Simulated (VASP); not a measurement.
# Sr2MoO4 with PBEsol: from relaxation to properties, part 3 of 6

Wanted: the relaxed cell of Sr2MoO4 and its properties. The start is a computed cell from the Materials Project.

VASP 6.6.1; PBEsol, no spin polarisation; plane waves and PAW (Sr_sv, Mo_sv, O).

Still holding for the runs below: This run has no spin polarisation, although Mo can carry a moment.

So far. Step 3 (Second relaxation): It ends with a largest force of 0.007 eV/Å and a pressure of -0.02 GPa. The volume moved by under 0.01 %: the run met its threshold at the first step. Step 4 (Density, ELF and potential (PBEsol)): In this run the pressure is -0.02 GPa, small enough to go on. The relaxed cell has a = 3.880, c = 12.839 Å (conventional setting).

## (5) Band structure (PBEsol)

Levels along the symmetry lines show where the bands peak and cross; KPOINTS_OPT computes them in the converged potential.

The input, INCAR:

```
SYSTEM = Sr2MoO4
PREC = Accurate
ENCUT = 520
EDIFF = 1E-06
NELM = 100
ISMEAR = 0
SIGMA = 0.05
LREAL = .FALSE.
ALGO = Normal
GGA = PS
NBANDS = 47
LASPH = .TRUE.
LORBIT = 11
LWAVE = .FALSE.
LCHARG = .FALSE.
KPAR = 4
```

The input, POSCAR:

```
Sr2MoO4
1.0
    0.0000000000     -3.8797908571      0.0000000000
   -3.8797908571      0.0000000000      0.0000000000
    1.9398954285     -1.9398954285     -6.4195015169
Sr Mo O
2 1 4
Direct
    0.3510073136      0.6489926864      0.2979853728
    0.6489926864      0.3510073136      0.7020146272
    0.0000000000      0.0000000000      0.0000000000
    0.5000000000      0.0000000000      0.0000000000
    0.0000000000      0.5000000000      0.0000000000
    0.8367324828      0.1632675172      0.3265350344
    0.1632675172      0.8367324828      0.6734649656
```

The input, KPOINTS:

```
Automatic mesh
0
Gamma
6 6 6
0 0 0
```

The input, KPOINTS_OPT:

```
Line mode
12
Line-mode
Reciprocal
  0.00000000   0.00000000   0.00000000 GAMMA
  0.50000000  -0.50000000   0.50000000 X

  0.50000000  -0.50000000   0.50000000 X
  0.54565875  -0.45434125   0.50000000 Y

  0.54565875  -0.45434125   0.50000000 Y
  0.54565875   0.00000000   0.27282938 S

  0.54565875   0.00000000   0.27282938 S
  0.00000000   0.00000000   0.00000000 GAMMA

  0.00000000   0.00000000   0.00000000 GAMMA
  0.00000000   0.00000000  -0.50000000 Z

  0.00000000   0.00000000  -0.50000000 Z
  0.45434125   0.00000000  -0.27282938 S1

  0.45434125   0.00000000  -0.27282938 S1
  0.50000000   0.00000000   0.00000000 N

  0.50000000   0.00000000   0.00000000 N
  0.50000000  -0.50000000   0.25000000 P

  0.50000000  -0.50000000   0.25000000 P
  0.45434125  -0.45434125  -0.04565875 Y1

  0.45434125  -0.45434125  -0.04565875 Y1
  0.00000000   0.00000000  -0.50000000 Z

  0.50000000  -0.50000000   0.50000000 X
  0.50000000  -0.50000000   0.25000000 P
```

Potentials, in the order of the species: Sr_sv, Mo_sv and O (PBE family, release 64).

Command:

```console
$ mpirun -np 4 vasp_std
```

Output:

```text
[... set-up lines as in an earlier step ...]
 entering main loop
       N       E                     dE             d eps       ncg     rms          rms(c)
DAV:   1     0.406407692727E+03    0.40641E+03   -0.30847E+04  2820   0.122E+03
DAV:   2    -0.376117649202E+02   -0.44402E+03   -0.42677E+03  3402   0.330E+02
DAV:   3    -0.620424475846E+02   -0.24431E+02   -0.24215E+02  3941   0.708E+01
DAV:   4    -0.625550998822E+02   -0.51265E+00   -0.51001E+00  4016   0.786E+00
DAV:   5    -0.625584697195E+02   -0.33698E-02   -0.33691E-02  3462   0.710E-01    0.491E+01
DAV:   6    -0.549485472310E+02    0.76099E+01   -0.29156E+01  2932   0.286E+01    0.237E+01
DAV:   7    -0.544808581787E+02    0.46769E+00   -0.32613E+00  3093   0.104E+01    0.164E+01
DAV:   8    -0.543701837721E+02    0.11067E+00   -0.53883E-01  3208   0.465E+00    0.334E+00
DAV:   9    -0.543517585565E+02    0.18425E-01   -0.56131E-02  3374   0.128E+00    0.372E-01
DAV:  10    -0.543518258661E+02   -0.67310E-04   -0.46174E-03  3928   0.328E-01    0.223E-01
DAV:  11    -0.543522097619E+02   -0.38390E-03   -0.89045E-04  3210   0.138E-01    0.128E-01
DAV:  12    -0.543522315724E+02   -0.21810E-04   -0.12631E-04  3429   0.635E-02    0.244E-02
DAV:  13    -0.543522394845E+02   -0.79120E-05   -0.13773E-05  3602   0.200E-02    0.119E-02
DAV:  14    -0.543522402243E+02   -0.73981E-06   -0.29205E-06  3200   0.871E-03
   1 F= -.54352240E+02 E0= -.54350276E+02  d E =-.392916E-02
 Start KPOINTS_OPT (optional k-point list driver)
k-point batch [1-30\132]
       N       E                     dE             ncg
DAV:   1    -0.491063659536E+04   -0.55721E+05     2820
DAV:   2    -0.177312634117E+05   -0.12821E+05     3304
DAV:   3    -0.184581460648E+05   -0.72688E+03     3944
DAV:   4    -0.184772375379E+05   -0.19091E+02     4035
DAV:   5    -0.184774754817E+05   -0.23794E+00     3524
DAV:   6    -0.184774786047E+05   -0.31230E-02     3635
DAV:   7    -0.184774786611E+05   -0.56338E-04     3179
DAV:   8    -0.184774786631E+05   -0.20265E-05     2481
DAV:   9    -0.184774786632E+05   -0.10990E-06     2076
[...]
k-point batch [121-132\132]
       N       E                     dE             ncg
DAV:   1     0.257315173585E+05   -0.27456E+05     1128
DAV:   2     0.206307069721E+05   -0.51008E+04     1329
DAV:   3     0.203400555823E+05   -0.29065E+03     1584
DAV:   4     0.203330317126E+05   -0.70239E+01     1604
DAV:   5     0.203329470954E+05   -0.84617E-01     1385
DAV:   6     0.203329462653E+05   -0.83011E-03     1396
DAV:   7     0.203329462420E+05   -0.23308E-04     1254
DAV:   8     0.203329462411E+05   -0.84917E-06     1028
```

Elapsed: 2.3 min, on 4 MPI ranks of AMD EPYC 7R13 (Zen 3), shared host; peak memory 1.3 GiB; 7.6 min of CPU time.

From OUTCAR (step 5):

```text
   k-points           NKPTS =     30   k-points in BZ     NKDIM =     30   number of bands    NBANDS=     47

   NELECT =      58.0000    total number of electrons

 E-fermi :   6.0760

 k-point     1 :       0.0000    0.0000    0.0000
  band No.  band energies     occupation
    ...
     27       2.9764      2.00000
     28       2.9764      2.00000
     29       4.2100      2.00000
     30       5.3653      2.00000
     31       5.3653      2.00000
     32       7.6542      0.00000
     33       8.3019      0.00000
     34       8.4487      0.00000
     35       9.1388      0.00000
     36       9.2092      0.00000
    ...

  Total       -0.0052155     -0.0052155     -0.0060946      0.0000000      0.0000000     -0.0000000
  in kB       -0.0864744     -0.0864744     -0.1010499      0.0000000      0.0000000     -0.0000000
  external PRESSURE =      -0.0913329 kB  Pullay stress =       0.0000000 kB

 POSITION                                       TOTAL-FORCE (eV/Angst)
 -----------------------------------------------------------------------------------
     -1.93990     -1.93990     -1.91292         0.000000     -0.000000      0.007304
     -0.00000     -3.87979     -4.50658        -0.000000      0.000000     -0.007304
      0.00000      0.00000      0.00000         0.000000      0.000000      0.000000
      0.00000     -1.93990      0.00000         0.000000     -0.000000      0.000000
     -1.93990      0.00000      0.00000         0.000000      0.000000      0.000000
     -0.00000     -3.87979     -2.09619        -0.000000      0.000000     -0.002344
     -1.93990     -1.93990     -4.32331         0.000000     -0.000000      0.002344
 -----------------------------------------------------------------------------------
    total drift:                               -0.000000     -0.000000     -0.000000

  FREE ENERGIE OF THE ION-ELECTRON SYSTEM (eV)
  ---------------------------------------------------
  free  energy   TOTEN  =       -54.3522402243 eV

  energy  without entropy=      -54.3483110667  energy(sigma->0) =      -54.35027565

[... 8 parts as in an earlier step ...]

[... 8 further parts left out ...]
```

Spin-orbit coupling is off here; it would split degenerate levels. The cell is typed on its shortest vectors, so the axes of tensors and the coordinates of k-points follow the printed cell and not the standard setting.

This step gave:

```yaml
scf_cycles: 14
bands: 47
pressure: -0.009133 GPa
```

Electronic bands along the path, in eV, zero at the Fermi level; # counts the bands kept:

| point | #10 | #11 | #12 | #13 | #14 | #15 | #16 | #17 |
| --- | --- | --- | --- | --- | --- | --- | --- | --- |
| Γ | -3.13 | -3.10 | -3.10 | -1.87 | -0.71 | -0.71 | 1.58 | 2.23 |
| 0.45 of the way | -3.58 | -3.31 | -3.20 | -0.04 | 0.16 | 0.20 | 2.95 | 3.48 |
| X | -3.57 | -3.37 | -2.91 | 1.39 | 1.63 | 2.08 | 2.66 | 4.02 |
| 0.55 of the way | -3.58 | -3.38 | -2.91 | 1.37 | 1.62 | 2.06 | 2.68 | 4.00 |
| Y | -3.58 | -3.42 | -2.91 | 1.33 | 1.59 | 2.01 | 2.70 | 3.98 |
| 0.55 of the way | -3.73 | -3.46 | -3.28 | 0.27 | 1.23 | 1.36 | 3.30 | 3.94 |
| S | -3.67 | -3.62 | -3.36 | -0.27 | 0.97 | 1.29 | 2.91 | 3.79 |
| 0.55 of the way | -3.59 | -3.39 | -3.19 | -0.56 | -0.33 | 0.03 | 2.60 | 3.12 |
| Γ | -3.13 | -3.10 | -3.10 | -1.87 | -0.71 | -0.71 | 1.58 | 2.23 |
| 0.45 of the way | -3.47 | -3.20 | -3.20 | -1.86 | -0.50 | -0.50 | 1.78 | 1.94 |
| Z | -3.83 | -3.30 | -3.30 | -1.86 | -0.24 | -0.24 | 1.45 | 2.39 |
| 0.45 of the way | -3.81 | -3.46 | -3.31 | -0.70 | -0.23 | 0.12 | 2.23 | 2.90 |
| S1 | -3.67 | -3.62 | -3.36 | -0.27 | 0.97 | 1.29 | 2.91 | 3.79 |
| 0.45 of the way | -3.68 | -3.55 | -3.39 | -0.29 | 1.01 | 1.30 | 2.94 | 3.84 |
| N | -3.68 | -3.46 | -3.44 | -0.30 | 1.03 | 1.30 | 2.98 | 3.87 |
| 0.55 of the way | -3.74 | -3.33 | -3.27 | 0.61 | 1.39 | 1.49 | 3.38 | 3.71 |
| P | -3.57 | -3.10 | -3.10 | 1.47 | 1.47 | 2.10 | 3.27 | 3.27 |
| 0.45 of the way | -3.58 | -3.27 | -2.97 | 1.40 | 1.55 | 2.08 | 2.88 | 3.71 |
| Y1 | -3.58 | -3.42 | -2.91 | 1.33 | 1.59 | 2.01 | 2.70 | 3.98 |
| 0.55 of the way | -3.62 | -3.45 | -3.25 | -0.08 | 0.10 | 0.30 | 2.91 | 3.34 |
| Z | -3.83 | -3.30 | -3.30 | -1.86 | -0.24 | -0.24 | 1.45 | 2.39 |
| jump to X | -3.57 | -3.37 | -2.91 | 1.39 | 1.63 | 2.08 | 2.66 | 4.02 |
| 0.45 of the way | -3.57 | -3.28 | -2.95 | 1.40 | 1.58 | 2.09 | 2.82 | 3.79 |
| P | -3.57 | -3.10 | -3.10 | 1.47 | 1.47 | 2.10 | 3.27 | 3.27 |

Of the projections kept (Sr, Mo, O), the largest for each band there; the rest of the weight can lie on other orbitals:

```
point     #10     #11     #12      #13      #14      #15      #16      #17
    Γ  O 0.93  O 0.98  O 0.98  Mo 0.98  Mo 0.74  Mo 0.74  Sr 0.47  Sr 0.79
    X  O 0.99  O 0.95  O 0.98  Mo 0.70  Mo 0.76  Mo 0.80  Sr 0.80  Sr 0.53
    Y  O 0.89  O 0.94  O 0.98  Mo 0.70  Mo 0.76  Mo 0.79  Sr 0.79  Sr 0.55
    S  O 0.93  O 0.91  O 0.94  Mo 0.78  Mo 0.73  Mo 0.78  Mo 0.76  Sr 0.50
    Γ  O 0.93  O 0.98  O 0.98  Mo 0.98  Mo 0.74  Mo 0.74  Sr 0.47  Sr 0.79
    Z  O 0.87  O 0.95  O 0.95  Mo 0.98  Mo 0.71  Mo 0.71  Sr 0.96  Mo 0.91
```

There is no gap at this level.

## (6) Density of states (PBEsol)

A density of states needs more k-points than a total energy; ISMEAR = -5 takes tetrahedra, and LORBIT projects the states on the PAW spheres. The mesh is finer than in the run before.

Changes to INCAR since step 5:

```diff
@@ -5,3 +5,3 @@
 NELM = 100
-ISMEAR = 0
+ISMEAR = -5
 SIGMA = 0.05
@@ -16 +16,2 @@
 KPAR = 4
+NEDOS = 2001
```

POSCAR is that of step 5.

The input, KPOINTS:

```
Automatic mesh
0
Gamma
9 9 9
0 0 0
```

Command:

```console
$ mpirun -np 4 vasp_std
```

Output:

```text
[... set-up lines as in an earlier step ...]
 entering main loop
       N       E                     dE             d eps       ncg     rms          rms(c)
DAV:   1     0.404656650360E+03    0.40466E+03   -0.30791E+04  7050   0.122E+03
DAV:   2    -0.375655666852E+02   -0.44222E+03   -0.42525E+03  8486   0.330E+02
DAV:   3    -0.619456192672E+02   -0.24380E+02   -0.24146E+02  9794   0.710E+01
DAV:   4    -0.625561207513E+02   -0.61050E+00   -0.60784E+00 10164   0.826E+00
DAV:   5    -0.625602518196E+02   -0.41311E-02   -0.41228E-02  8536   0.747E-01    0.491E+01
DAV:   6    -0.549205419999E+02    0.76397E+01   -0.28586E+01  7253   0.286E+01    0.238E+01
DAV:   7    -0.544707799391E+02    0.44976E+00   -0.31947E+00  7771   0.103E+01    0.163E+01
DAV:   8    -0.543628448710E+02    0.10794E+00   -0.52416E-01  8015   0.458E+00    0.320E+00
DAV:   9    -0.543453833739E+02    0.17461E-01   -0.54369E-02  8470   0.125E+00    0.364E-01
DAV:  10    -0.543455351132E+02   -0.15174E-03   -0.48759E-03  9696   0.336E-01    0.216E-01
DAV:  11    -0.543459028256E+02   -0.36771E-03   -0.78595E-04  7964   0.131E-01    0.129E-01
DAV:  12    -0.543459354817E+02   -0.32656E-04   -0.12267E-04  8410   0.638E-02    0.233E-02
DAV:  13    -0.543459396000E+02   -0.41183E-05   -0.14181E-05  9045   0.198E-02    0.115E-02
DAV:  14    -0.543459396643E+02   -0.64301E-07   -0.41402E-06  7955   0.105E-02
   1 F= -.54345940E+02 E0= -.54345940E+02  d E =0.000000E+00
 -----------------------------------------------------------------------------
|                                                                             |
|           W    W    AA    RRRRR   N    N  II  N    N   GGGG   !!!           |
|           W    W   A  A   R    R  NN   N  II  NN   N  G    G  !!!           |
|           W    W  A    A  R    R  N N  N  II  N N  N  G       !!!           |
|           W WW W  AAAAAA  RRRRR   N  N N  II  N  N N  G  GGG   !            |
|           WW  WW  A    A  R   R   N   NN  II  N   NN  G    G                |
|           W    W  A    A  R    R  N    N  II  N    N   GGGG   !!!           |
|                                                                             |
|     Tetrahedron method does not include variations of the Fermi             |
|     occupations, so forces and stress will be inaccurate. We suggest        |
|     using a different smearing scheme ISMEAR = 1 or 2 for metals in         |
|     relaxations.                                                            |
|                                                                             |
 -----------------------------------------------------------------------------
```

It took 96 s on 4 MPI ranks; peak memory 1.6 GiB.

OUTCAR, selected parts (step 6):

```text
   k-points           NKPTS =     75   k-points in BZ     NKDIM =     75   number of bands    NBANDS=     47

   NELECT =      58.0000    total number of electrons

 E-fermi :   6.1227

 k-point     1 :       0.0000    0.0000    0.0000
  band No.  band energies     occupation
    ...
     27       2.9803      2.00000
     28       2.9803      2.00000
     29       4.2487      2.00000
     30       5.3712      2.00000
     31       5.3712      2.00000
     32       7.6509      0.00000
     33       8.2975      0.00000
     34       8.4854      0.00000
     35       9.1410      0.00000
     36       9.2038      0.00000
    ...

  Total        0.0769899      0.0769899     -0.0106692      0.0000000      0.0000000     -0.0000000
  in kB        1.2765158      1.2765158     -0.1768986      0.0000000      0.0000000     -0.0000000
  external PRESSURE =       0.7920443 kB  Pullay stress =       0.0000000 kB

 POSITION                                       TOTAL-FORCE (eV/Angst)
 -----------------------------------------------------------------------------------
     -1.93990     -1.93990     -1.91292         0.000000     -0.000000      0.043612
     -0.00000     -3.87979     -4.50658        -0.000000      0.000000     -0.043612
      0.00000      0.00000      0.00000         0.000000     -0.000000      0.000000
      0.00000     -1.93990      0.00000         0.000000     -0.000000      0.000000
     -1.93990      0.00000      0.00000         0.000000      0.000000      0.000000
     -0.00000     -3.87979     -2.09619        -0.000000      0.000000     -0.027198
     -1.93990     -1.93990     -4.32331         0.000000     -0.000000      0.027198
 -----------------------------------------------------------------------------------
    total drift:                               -0.000000     -0.000000     -0.000000

  FREE ENERGIE OF THE ION-ELECTRON SYSTEM (eV)
  ---------------------------------------------------
  free  energy   TOTEN  =       -54.3459396643 eV

  energy  without entropy=      -54.3459396643  energy(sigma->0) =      -54.34593966

[... 6 parts as in an earlier step ...]

[... 10 further parts left out ...]
```

With tetrahedra the forces and stress of a metal are not exact derivatives of the energy.

Numbers from this step:

```
irreducible k-points   : 75
free energy (TOTEN)    : -54.3459 eV
Fermi energy           : 6.123 eV
pressure               : 0.07920 GPa
DOS at the Fermi level : 2.376 states/eV/cell
```

The density of states has structure finer than the step of the table below, so its rows give means over 1 eV, whole bins alone (the curve runs from -12.0 to 4.78 eV). Peaks (eV: height): total -5.4: 10.1, -4.3: 7.53, -3.7: 12.3, -3.3: 11.9; O p -5.3: 5.20, -3.9: 4.18, -3.7: 7.76, -3.3: 7.92; Mo d -0.3: 2.81, 1.0: 2.46, 1.2: 2.86, 4.1: 1.84; Sr d -3.8: 0.273, 3.2: 1.19, 3.8: 1.43, 4.0: 1.45; Sr p -6.8: 0.153, -5.4: 0.195, -3.8: 0.233, -3.3: 0.148.

States under -12.0 eV and over 4.8 eV are left out. The density of states by energy, zero at the Fermi level; means over each step; 7 of 9 lines; values in states/eV/cell:

| energy (eV) | total | O p | Mo d | Sr d | Sr p | Mo p | O s |
| --- | --- | --- | --- | --- | --- | --- | --- |
| -10 | 0 | 0 | 0 | 0 | 0 | 0 | 0 |
| -9 | 0.626 | 0.321 | 0.236 | 7.1e-4 | 7.6e-4 | 0.00326 | 0.00104 |
| -8 | 1.61 | 0.789 | 0.403 | 0.00894 | 0.0194 | 0.0240 | 0.00622 |
| -7 | 3.72 | 1.75 | 0.687 | 0.0434 | 0.0645 | 0.0569 | 0.0106 |
| -6 | 3.61 | 1.91 | 0.422 | 0.0601 | 0.0585 | 0.0996 | 0.0152 |
| -5 | 4.07 | 2.32 | 0.353 | 0.0697 | 0.0562 | 0.0682 | 0.0308 |
| -4 | 7.15 | 4.22 | 0.168 | 0.185 | 0.121 | 0.0566 | 0.0126 |
| -3 | 3.26 | 2.17 | 0.0158 | 0.0512 | 0.0405 | 0.0142 | 0.00224 |
| -2 | 0.0433 | 0.00219 | 0.0333 | 5.1e-4 | 0 | 0 | 0 |
| -1 | 0.484 | 0.0612 | 0.324 | 0.0119 | 4.0e-4 | 1.2e-4 | 1.7e-4 |
| 0 | 2.56 | 0.413 | 1.65 | 0.0498 | 0.00763 | 0.00214 | 0.00319 |
| 1 | 2.66 | 0.473 | 1.73 | 0.0578 | 0.0104 | 0.00271 | 0.00455 |
| 2 | 0.700 | 0.0684 | 0.215 | 0.101 | 0.00607 | 5.5e-4 | 0.0188 |
| 3 | 3.02 | 0.285 | 0.784 | 0.572 | 0.0415 | 0.0109 | 0.131 |
| 4 | 4.04 | 0.527 | 0.770 | 1.06 | 0.0521 | 0.0101 | 0.119 |

The finer mesh and the other smearing move the Fermi level by +0.05 eV from the 6×6×6 run, a small shift, which tests the Fermi level alone. Of the states within 0.3 eV of the Fermi level, the largest shares in the PAW spheres are Mo d 65 % and O p 16 %. The rest lies in smaller channels or between the spheres.

(Part 3 of 6 ends here.)

[Lines on the potential files, build, host, timing and source positions are cut from VASP's logs without a mark.]

[Logs are printed without paths, hosts, clocks, repeated set-up lines and the standing remarks that a program may print on its own settings, such as how far it seeks lower states.]

[Hosts, paths, dates, database ids (printed as entryN), source tags and the programs' standing remarks are cut or masked in the printed files.]

[A measured line is paired with the nearest computed mode of its activity, which favours agreement.]

[In band tables of VASP the shares of atoms and orbitals are scaled to a sum of 1 inside the atoms' spheres.]
